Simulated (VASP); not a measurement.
Data:

```yaml
crystal:
  lattice:
    - [3.18309, 0.00000, 0.00000]
    - [0.00000, 3.18309, 0.00000]
    - [0.00000, 0.00000, 3.18309]
  atoms:
    - { symbol: Zn, position: [0.50000, 0.50000, 0.49215] }
    - { symbol: Au, position: [0.00000, 0.00000, 0.00000] }
```

Level of theory: PBE GGA, VASP's PBE PAW potentials (set 64) (plane waves; VASP 6.6.1). Numerical set-up: 480 eV cut-off, 10×10×10 Γ-centred mesh, first-order Methfessel-Paxton smearing of 0.10 eV, potentials Zn Au.

**Question.** Give the force on each atom (eV/Å).

**Answer.** 
```
atom     Fx     Fy      Fz
----  -----  -----  ------
Zn1   0.000  0.000   0.076
Au2   0.000  0.000  -0.076
```

**Question.** Give the stress tensor in GPa (positive for a compressed cell).

**Answer.** 
```
0.28  0.00  0.00
0.00  0.28  0.00
0.00  0.00  0.24
```
The pressure is its mean diagonal, 0.27 GPa.

The compound is AuZn in the CsCl type structure. This cell was strained or had an atom moved on purpose. The electron count is odd and the run is not spin-polarised, which forces a metal.
